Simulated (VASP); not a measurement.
These are LDA (Ceperley-Alder, Perdew-Zunger), VASP's LDA PAW potentials (set 64) (plane waves; VASP 6.6.1) values and carry that method's errors.

A VASP calculation is set up with these files.

### INCAR
```
ALGO  =  Normal
EDIFF  =  1E-8
ENCUT  =  400
IBRION  =  8
ISMEAR  =  0
LASPH  =  T
LCHARG  =  F
LEPSILON  =  T
LMAXMIX  =  4
LREAL  =  F
LWAVE  =  F
NELM  =  100
NSW  =  1
PREC  =  Accurate
SIGMA  =  0.01
SYSTEM  =  InAs
```

### POSCAR
```
InAs
4.0873180
  0.0000000000   0.7071068438   0.7071068438
  0.7071068438   0.0000000000   0.7071068438
  0.7071068438   0.7071068438   0.0000000000
In As
1 1
Direct
  0.0000000000   0.0000000000   0.0000000000
  0.2500000000   0.2500000000   0.2500000000
```

**KPOINTS**
```
kpoints
0
Gamma
  17 17 17
0 0 0
```

POTCAR, in this order: In_d As (LDA.64 set). Program: vasp_std.

Output of the run:

### OUTCAR
```
 ion  position               nearest neighbor table
   1  0.000  0.000  0.000-   2 2.50   2 2.50   2 2.50   2 2.50
   2  0.250  0.250  0.250-   1 2.50   1 2.50   1 2.50   1 2.50
  LATTYP: Found a face centered cubic cell.
 ALAT       =     5.7803410612
 Subroutine PRICEL returns:
 Original cell was already a primitive cell.
 Subroutine GETGRP returns: Found 24 space group operations
The static configuration has the point symmetry T_d .
The dynamic configuration has the point symmetry T_d .
 Subroutine INISYM returns: Found 24 space group operations
 Subroutine IBZKPT returns following result:
 Found    165 irreducible k-points:

 Following reciprocal coordinates:
            Coordinates               Weight
  0.000000  0.000000  0.000000      1.000000
  0.058824  0.000000  0.000000      8.000000
  0.117647  0.000000  0.000000      8.000000
  0.176471  0.000000  0.000000      8.000000
  0.235294  0.000000  0.000000      8.000000
  0.294118  0.000000  0.000000      8.000000
  0.352941  0.000000  0.000000      8.000000
  0.411765  0.000000  0.000000      8.000000
  0.470588  0.000000  0.000000      8.000000
  0.058824  0.058824  0.000000      6.000000
  0.117647  0.058824  0.000000     24.000000
  0.176471  0.058824  0.000000     24.000000
  0.235294  0.058824  0.000000     24.000000
  0.294118  0.058824  0.000000     24.000000
  0.352941  0.058824  0.000000     24.000000
  0.411765  0.058824  0.000000     24.000000
  0.470588  0.058824  0.000000     24.000000
 -0.470588  0.058824  0.000000     24.000000
 -0.411765  0.058824  0.000000     24.000000
 -0.352941  0.058824  0.000000     24.000000
 -0.294118  0.058824  0.000000     24.000000
 -0.235294  0.058824  0.000000     24.000000
 -0.176471  0.058824  0.000000     24.000000
 -0.117647  0.058824  0.000000     24.000000
...
```

### OUTCAR
```


 HEAD OF MICROSCOPIC STATIC DIELECTRIC TENSOR (INDEPENDENT PARTICLE, excluding Hartree and local field effects)
 ------------------------------------------------------
          19.801715     0.000000    -0.000000
           0.000000    19.801715     0.000000
          -0.000000     0.000000    19.801715
 ------------------------------------------------------

 MACROSCOPIC STATIC DIELECTRIC TENSOR (including local field effects in DFT)
 ------------------------------------------------------
          19.144281    -0.000000    -0.000000
          -0.000000    19.144281     0.000000
          -0.000000    -0.000000    19.144281
 ------------------------------------------------------

 PIEZOELECTRIC TENSOR (including local field effects)  for field in x, y, z        (e  Angst)
          XX          YY          ZZ          XY          YZ          ZX
  --------------------------------------------------------------------------------
  x     0.00000     0.00000     0.00000     0.00000    -2.31856    -0.00000
  y    -0.00000    -0.00000    -0.00000     0.00000     0.00000    -2.31856
  z     0.00000     0.00000    -0.00000    -2.31856     0.00000     0.00000

 PIEZOELECTRIC TENSOR (including local field effects)  for field in x, y, z        (C/m^2)
          XX          YY          ZZ          XY          YZ          ZX
  --------------------------------------------------------------------------------
  x     0.00000     0.00000     0.00000     0.00000    -0.76936    -0.00000
  y    -0.00000    -0.00000    -0.00000     0.00000     0.00000    -0.76936
  z     0.00000     0.00000    -0.00000    -0.76936     0.00000     0.00000

 BORN EFFECTIVE CHARGES (including local field effects) (in |e|, cummulative output)
 ---------------------------------------------------------------------------------
 ion    1
    1     2.30546    -0.00000     0.00000
    2     0.00000     2.30546    -0.00000
    3     0.00000    -0.00000     2.30546
 ion    2
    1    -2.30546     0.00000    -0.00000
    2     0.00000    -2.30546     0.00000
    3    -0.00000     0.00000    -2.30546

   1 f  =    7.611451 THz    47.824155 2PiTHz  253.890664 cm-1    31.478416 meV

   2 f  =    7.611451 THz    47.824155 2PiTHz  253.890664 cm-1    31.478416 meV

   3 f  =    7.611451 THz    47.824155 2PiTHz  253.890664 cm-1    31.478416 meV

   4 f/i=    0.004698 THz     0.029518 2PiTHz    0.156707 cm-1     0.019429 meV

   5 f/i=    0.004698 THz     0.029518 2PiTHz    0.156707 cm-1     0.019429 meV

   6 f/i=    0.004698 THz     0.029518 2PiTHz    0.156707 cm-1     0.019429 meV

 MACROSCOPIC STATIC DIELECTRIC TENSOR IONIC CONTRIBUTION
 ------------------------------------------------------
           1.853958    -0.000000    -0.000000
          -0.000000     1.853958     0.000000
          -0.000000     0.000000     1.853958
 ------------------------------------------------------

 ELASTIC MODULI CONTR FROM IONIC RELAXATION (kBar)
 Direction    XX          YY          ZZ          XY          YZ          ZX
 --------------------------------------------------------------------------------
 XX          -0.0000     -0.0000     -0.0000      0.0000      0.0000     -0.0000
 YY          -0.0000     -0.0000      0.0000      0.0000      0.0000      0.0000
 ZZ          -0.0000      0.0000     -0.0000      0.0000      0.0000     -0.0000
 XY           0.0000      0.0000      0.0000   -558.8601      0.0000     -0.0000
 YZ           0.0000      0.0000      0.0000      0.0000   -558.8601      0.0000
 ZX          -0.0000      0.0000     -0.0000     -0.0000      0.0000   -558.8601
 --------------------------------------------------------------------------------

 PIEZOELECTRIC TENSOR IONIC CONTR  for field in x, y, z        (C/m^2)
          XX          YY          ZZ          XY          YZ          ZX
  --------------------------------------------------------------------------------
  x    -0.00000    -0.00000    -0.00000    -0.00000     0.95780    -0.00000
  y     0.00000    -0.00000     0.00000     0.00000    -0.00000     0.95780
  z    -0.00000    -0.00000    -0.00000     0.95780    -0.00000     0.00000
```
(Selected blocks of OUTCAR.)

### OUTCAR
```
 val. band max:        5.8475779767   @ k =   0.0000   0.0000   0.0000

 cond. band min:       6.1459176790   @ k =   0.0000   0.0000   0.0000


 Fermi energy:         5.9008486924

 k-point     1 :       0.0000    0.0000    0.0000
  band No.  band energies     occupation
      1      -8.8761      2.00000
      2      -8.8761      2.00000
      3      -8.8761      2.00000
      4      -8.6792      2.00000
      5      -8.6792      2.00000
      6      -7.0413      2.00000
      7       5.8476      2.00000
      8       5.8476      2.00000
      9       5.8476      2.00000
     10       6.1459      0.00000
     11       9.7044      0.00000
     12       9.7044      0.00000
     13       9.7044      0.00000

 k-point     2 :       0.0588    0.0000    0.0000
  band No.  band energies     occupation
      1      -8.8855      2.00000
      2      -8.8738      2.00000
      3      -8.8738      2.00000
      4      -8.6793      2.00000
      5      -8.6793      2.00000
      6      -6.9938      2.00000
      7       5.0597      2.00000
      8       5.7867      2.00000
      9       5.7867      2.00000
     10       6.7653      0.00000
     11       9.7333      0.00000
     12       9.7892      0.00000
     13       9.7892      0.00000

 k-point     3 :       0.1176    0.0000    0.0000
  band No.  band energies     occupation
      1      -8.9115      2.00000
      2      -8.8676      2.00000
      3      -8.8676      2.00000
      4      -8.6796      2.00000
      5      -8.6796      2.00000
      6      -6.8548      2.00000
      7       4.0602      2.00000
      8       5.6257      2.00000
      9       5.6257      2.00000
     10       7.2276      0.00000
     11       9.9313      0.00000
     12      10.0083      0.00000
     13      10.0083      0.00000

 k-point     4 :       0.1765    0.0000    0.0000
  band No.  band energies     occupation
      1      -8.9477      2.00000
      2      -8.8587      2.00000
      3      -8.8587      2.00000
...
```

The dielectric response may not be converged in the k-mesh; for small gaps it tends to come out too large. Unless said otherwise, spin-orbit coupling is left out, though it shifts the bands of the heavy elements here.

The compound is InAs in the zinc blende structure. This cell is one point of a volume scan, at 0.88 of the reference volume.
